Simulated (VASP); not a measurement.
# YTe (Pm-3m) in VASP: relaxation of cell and atoms with PBE

Aim: the relaxation of cell and atoms of YTe with PBE.

Everything below comes from runs of VASP 6.6.1. Logs are shortened: lines on timing, memory, paths and dates and some standing lists are left out, and cuts for length are marked.

## (1) The cell of the first run

The structure is cubic, space group Pm-3m (No. 221). The conventional cell has a = 3.986 Å, b = 3.986 Å, c = 3.986 Å, α = 90.00°, β = 90.00°, γ = 90.00°. Te (site symmetry m-3m) has 8 Y at 3.45 Å and 6 Te at 3.99 Å within 4.5 Å. Within 4.5 Å of Y (site symmetry m-3m) lie 8 Te at 3.45 Å and 6 Y at 3.99 Å.

## (2) Relaxation of cell and atoms, PBE

The input, INCAR:

```
PREC = Accurate
ENCUT = 500
EDIFF = 1E-7
ISMEAR = -1
SIGMA = 0.0367
LREAL = F
LASPH = T
NELM = 120
ALGO = Normal
ISIF = 3
LWAVE = F
LCHARG = F
GGA = PE
IBRION = 2
NSW = 60
EDIFFG = -0.01
GGA_COMPAT = F
NELMIN = 4
```

The input, KPOINTS:

```
regular mesh
0
Gamma
  5 5 5
```

The input, POSCAR:

```
YTe
1.0
    3.9863920000      0.0000000000      0.0000000000
    0.0000000000      3.9863920000      0.0000000000
    0.0000000000      0.0000000000      3.9863920000
Te Y
1 1
Direct
    0.0000000000      0.0000000000      0.0000000000
    0.5000000000      0.5000000000      0.5000000000
```

Potentials or basis: VASP PAW PBE potentials, release 64 (Te, Y_sv).

Started as:

```console
cat potpaw_PBE.64/Te/POTCAR potpaw_PBE.64/Y_sv/POTCAR > POTCAR
mpirun -np 1 vasp_std > vasp.out
```

OUTCAR:

```text
PREC = Accurate
   ENCUT = 500
   EDIFF = 1E-7
   ISMEAR = -1
   LREAL = F
   LASPH = T
   NELM = 120
   ISIF = 3
   GGA = PE
   IBRION = 2
   NSW = 60
   EDIFFG = -0.01
   NELMIN = 4

 ion  position               nearest neighbor table
   1  0.000  0.000  0.000-   2 3.45   2 3.45   2 3.45   2 3.45   2 3.45   2 3.45   2 3.45   2 3.45

   2  0.500  0.500  0.500-   1 3.45   1 3.45   1 3.45   1 3.45   1 3.45   1 3.45   1 3.45   1 3.45

  LATTYP: Found a simple cubic cell.
 ALAT       =     3.9863920000

  Lattice vectors:

 A1 = (   3.9863920000,   0.0000000000,   0.0000000000)
 A2 = (   0.0000000000,   3.9863920000,   0.0000000000)
 A3 = (   0.0000000000,   0.0000000000,   3.9863920000)

Analysis of symmetry for initial positions (statically):
=====================================================================
 Subroutine PRICEL returns:
 Original cell was already a primitive cell.

 Routine SETGRP: Setting up the symmetry group for a
 simple cubic supercell.

 Subroutine GETGRP returns: Found 48 space group operations
 (whereof 48 operations were pure point group operations)
 out of a pool of 48 trial point group operations.

The static configuration has the point symmetry O_h .

Analysis of symmetry for dynamics (positions and initial velocities):
=====================================================================
 Subroutine PRICEL returns:
 Original cell was already a primitive cell.

 Routine SETGRP: Setting up the symmetry group for a
 simple cubic supercell.

 Subroutine GETGRP returns: Found 48 space group operations
 (whereof 48 operations were pure point group operations)
 out of a pool of 48 trial point group operations.

The dynamic configuration has the point symmetry O_h .

 Subroutine INISYM returns: Found 48 space group operations
 (whereof 48 operations are pure point group operations),
 and found     1 'primitive' translations

----------------------------------------------------------------------------------------

                                     Primitive cell

  volume of cell :      63.3490

  direct lattice vectors                    reciprocal lattice vectors
     3.986392000  0.000000000  0.000000000     0.250853403  0.000000000  0.000000000
     0.000000000  3.986392000  0.000000000     0.000000000  0.250853403  0.000000000
     0.000000000  0.000000000  3.986392000     0.000000000  0.000000000  0.250853403

  length of vectors
     3.986392000  3.986392000  3.986392000     0.250853403  0.250853403  0.250853403

  position of ions in fractional coordinates (direct lattice)
     0.000000000  0.000000000  0.000000000
     0.500000000  0.500000000  0.500000000

  ion indices of the primitive-cell ions
   primitive index   ion index
                 1           1
                 2           2

----------------------------------------------------------------------------------------

 KPOINTS: regular mesh

Automatic generation of k-mesh.
 Grid dimensions read from file:
 generate k-points for:    5    5    5

 Generating k-lattice:

  Cartesian coordinates                     Fractional coordinates (reciprocal lattice)
     0.050170681  0.000000000  0.000000000     0.200000000  0.000000000  0.000000000
     0.000000000  0.050170681  0.000000000     0.000000000  0.200000000  0.000000000
     0.000000000  0.000000000  0.050170681     0.000000000  0.000000000  0.200000000

  Length of vectors
     0.050170681  0.050170681  0.050170681

  Shift w.r.t. Gamma in fractional coordinates (k-lattice)
     0.000000000  0.000000000  0.000000000

 Subroutine IBZKPT returns following result:
 ===========================================

 Found     10 irreducible k-points:

 Following reciprocal coordinates:
            Coordinates               Weight
  0.000000  0.000000  0.000000      1.000000
  0.200000  0.000000  0.000000      6.000000
  0.400000  0.000000  0.000000      6.000000
  0.200000  0.200000  0.000000     12.000000
  0.400000  0.200000  0.000000     24.000000
  0.400000  0.400000  0.000000     12.000000
  0.200000  0.200000  0.200000      8.000000
  0.400000  0.200000  0.200000     24.000000
  0.400000  0.400000  0.200000     24.000000
  0.400000  0.400000  0.400000      8.000000
   k-points           NKPTS =     10   k-points in BZ     NKDIM =     10   number of bands    NBANDS=     12
   number of dos      NEDOS =    301   number of ions     NIONS =      2
   total plane-waves  NPLWV =  27000
   dimension x,y,z NGX =    30 NGY =   30 NGZ =   30
   dimension x,y,z NGXF=    60 NGYF=   60 NGZF=   60
   ions per type =               1   1
   NGX,Y,Z   is equivalent  to a cutoff of  12.51, 12.51, 12.51 a.u.
   NGXF,Y,Z  is equivalent  to a cutoff of  25.02, 25.02, 25.02 a.u.
 SYSTEM =  unknown system
   PREC   = accura    normal or accurate (medium, high low for compatibility)
   ISTART =      0    job   : 0-new  1-cont  2-samecut
   ICHARG =      2    charge: 1-file 2-atom 10-const
   ISPIN  =      1    spin polarized calculation?
   LNONCOLLINEAR =      F non collinear calculations
   LSORBIT =      F    spin-orbit coupling
   LASPH  =      T    aspherical Exc in radial PAW
   ENCUT  =  500.0 eV  36.75 Ry    6.06 a.u.   7.27  7.27  7.27*2*pi/ulx,y,z
   NELM   =    120;   NELMIN=  4; NELMDL= -5     # of ELM steps
   EDIFF  = 0.1E-06   stopping-criterion for ELM
   LREAL  =      F    real-space projection
   EDIFFG = -.1E-01   stopping-criterion for IOM
   NSW    =     60    number of steps for IOM
   IBRION =      2    ionic relax: 0-MD 1-quasi-New 2-CG
   NFREE  =      1    steps in history (QN), initial steepest desc. (CG)
   ISIF   =      3    stress and relaxation
   ISYM   =      2    0-nonsym 1-usesym 2-fastsym
   POTIM  = 0.5000    time-step for ionic-motion
   TEBEG  =    0.0;   TEEND  =   0.0 temperature during run
   PSTRESS=    0.0 pullay stress
   NELECT =      17.0000    total number of electrons
   NUPDOWN=      -1.0000    fix difference up-down
   EMIN   =  10.00;   EMAX   =-10.00  energy-range for DOS
   EFERMI =   0.00;   METHOD = LEGACY
   ISMEAR =    -1;   SIGMA  =   0.04  broadening in eV -4-tet -1-fermi 0-gaus
   EFERMI_NEDOS =   21; number of points for ismear=-14 and -15
   IALGO  =     38    algorithm
   IMIX   =      4    mixing-type and parameters
     AMIX     =   0.40;   BMIX     =  1.00
     AMIX_MAG =   1.60;   BMIX_MAG =  1.00
  volume/ion in A,a.u.               =      31.67       213.75
  Fermi-wavevector in a.u.,A,eV,Ry     =   1.055953  1.995461 15.170987  1.115036
  Thomas-Fermi vector in A             =   2.191170
   LORBIT       =      0    0 simple, 1 ext, 2 COOP (PROOUT), +10 PAW based schemes
   GGA     = PE    functional components
   LHFCALC =     F    Hartree Fock is set to
   AEXX    =    0.0000 exact exchange contribution
   IVDW    =     0    specifies the selected vdW correction
   LEPSILON=     F    determine dielectric tensor
   LRPA    =     F    only Hartree local field effects (RPA)
 conjugate gradient relaxation of ions
 non-spin polarized calculation
  energy-cutoff  :      500.00
  volume of cell :       63.35
 maximum number of plane-waves:      1611
 NGX is ok and might be reduce to    30
   NGX = 15   NGY = 15   NGZ = 15

--------------------------------------- Ionic step        1  -------------------------------------------

 number of electron      17.0000003 magnetization

 Free energy of the ion-electron system (eV)
  ---------------------------------------------------
  ext. energy  EPLUGINS =         0.00000000
  ---------------------------------------------------
  free energy    TOTEN  =       -11.70780927 eV

  energy without entropy =      -11.69029417  energy(sigma->0) =      -11.69905172

 E-fermi :   5.5257     XC(G=0):  -9.5296

 val. band max:        5.4940841617   @ k =   0.2000   0.2000   0.0000
 cond. band min:       5.5616698924   @ k =   0.4000   0.2000   0.0000
 fundamental gap:      0.0675857308
 Fermi energy:         5.5256775860

 k-point     1 :       0.0000    0.0000    0.0000
  band No.  band energies     occupation
      1     -38.2704      2.00000
      2     -18.1629      2.00000
      3     -18.1629      2.00000
      4     -18.1629      2.00000
      5      -6.5431      2.00000
      6       4.0605      2.00000
      7       4.0605      2.00000
      8       4.0605      2.00000
      9       4.8145      2.00000
     10       4.8145      2.00000
     11       6.0979      0.00000
     12       7.9480      0.00000

 k-point     2 :       0.2000    0.0000    0.0000
  band No.  band energies     occupation
      1     -38.2686      2.00000
      2     -18.2017      2.00000
      3     -18.1593      2.00000
      4     -18.1593      2.00000
      5      -6.3197      2.00000
      6       2.0087      2.00000
      7       3.9236      2.00000
      8       3.9236      2.00000
      9       5.0113      2.00000
     10       5.8338      0.00045
     11       7.7785      0.00000
     12       8.0193      0.00000
[... 176 lines left out ...]
 POSITION                                       TOTAL-FORCE (eV/Angst)
 -----------------------------------------------------------------------------------
      0.00000      0.00000      0.00000         0.000000      0.000000      0.000000
      1.85906      1.85906      1.85906        -0.000000      0.000000      0.000000
 -----------------------------------------------------------------------------------
    total drift:                                0.000000      0.000000      0.000000

  FREE ENERGIE OF THE ION-ELECTRON SYSTEM (eV)
  ---------------------------------------------------
  free  energy   TOTEN  =       -11.8989845498 eV

  energy  without entropy=      -11.8777093174  energy(sigma->0) =      -11.88834693

--------------------------------------- Ionic step        3  -------------------------------------------

 number of electron      17.0000003 magnetization

 Free energy of the ion-electron system (eV)
  ---------------------------------------------------
  ext. energy  EPLUGINS =         0.00000000
  ---------------------------------------------------
  free energy    TOTEN  =       -11.93373365 eV

  energy without entropy =      -11.91252635  energy(sigma->0) =      -11.92313000

 E-fermi :   6.8033     XC(G=0): -10.1847

 val. band max:        6.7767925401   @ k =   0.4000   0.4000   0.2000
 cond. band min:       6.8163772228   @ k =   0.4000   0.2000   0.0000
 fundamental gap:      0.0395846827
 Fermi energy:         6.8033181740

 k-point     1 :       0.0000    0.0000    0.0000
  band No.  band energies     occupation
      1     -36.4216      2.00000
      2     -16.3400      2.00000
      3     -16.3400      2.00000
      4     -16.3400      2.00000
      5      -5.8610      2.00000
      6       5.4575      2.00000
      7       5.4575      2.00000
      8       5.4575      2.00000
      9       5.8511      2.00000
     10       5.8511      2.00000
     11       8.5414      0.00000
     12       9.7213      0.00000

 k-point     2 :       0.2000    0.0000    0.0000
  band No.  band energies     occupation
      1     -36.4176      2.00000
      2     -16.4150      2.00000
      3     -16.3327      2.00000
      4     -16.3327      2.00000
      5      -5.5488      2.00000
      6       3.0594      2.00000
      7       5.2413      2.00000
      8       5.2413      2.00000
      9       6.0898      2.00000
     10       7.3024      0.00000
     11       9.8065      0.00000
     12      10.1216      0.00000
[... 140 lines left out ...]
 POSITION                                       TOTAL-FORCE (eV/Angst)
 -----------------------------------------------------------------------------------
      0.00000      0.00000      0.00000         0.000000      0.000000      0.000000
      1.89388      1.89388      1.89388        -0.000000      0.000000      0.000000
 -----------------------------------------------------------------------------------
    total drift:                                0.000000      0.000000      0.000000

  FREE ENERGIE OF THE ION-ELECTRON SYSTEM (eV)
  ---------------------------------------------------
  free  energy   TOTEN  =       -11.9337336484 eV

  energy  without entropy=      -11.9125263450  energy(sigma->0) =      -11.92313000

 reached required accuracy - stopping structural energy minimisation
```

It took 51 s on 1 thread of Intel Xeon 8481C, shared host; peak memory 0.18 GiB.

What came out:

```yaml
Free_energy: -11.9337 eV
Relaxed_volume: 27.17 Å³/atom
Relaxed_cell: a = 3.788 Å, b = 3.788 Å, c = 3.788 Å, α = 90.00°, β = 90.00°, γ = 90.00°
Space_group_after_relaxing_to_0.1_Å: Pm-3m (No. 221)
Energy_gained_by_relaxing: 113.0 meV/atom
Ionic_steps: 3
Pressure_after_relaxing: 0.0 GPa
Band_gap_on_the_k_mesh: zero (an odd number of electrons rules out a gap without spin polarisation)
```

The path:
| step | energy change (eV) | largest force (eV/Å) | pressure (GPa) | volume (Å³) |
| --- | --- | --- | --- | --- |
| 1 | 0.0000 | 0.0000 | -7.06 | 63.35 |
| 2 | -0.1912 | 0.0000 | 3.95 | 51.40 |
| 3 | -0.2259 | 0.0000 | 0.02 | 54.34 |

Final structure:
```
Te Y
1.0
     3.78775    0.00000    0.00000
     0.00000    3.78775    0.00000
     0.00000    0.00000    3.78775
Te Y
1 1
Cartesian
  0.0000 0.0000 0.0000
  1.8939 1.8939 1.8939
```

Levels at points of the mesh, in eV from the Fermi level:
```csv
k point,band 7,band 8,band 9,band 10,band 11,band 12
"(0.00, 0.00, 0.00)",-1.35,-1.35,-0.95,-0.95,1.74,2.92
```

Caveat: spin-orbit coupling is left out, which moves the levels of the heavy elements; an odd number of electrons without spin polarisation forces a metal; a magnetic or distorted state may lie lower.

The gap in the log of VASP goes by the Fermi energy; the results here count the filled bands.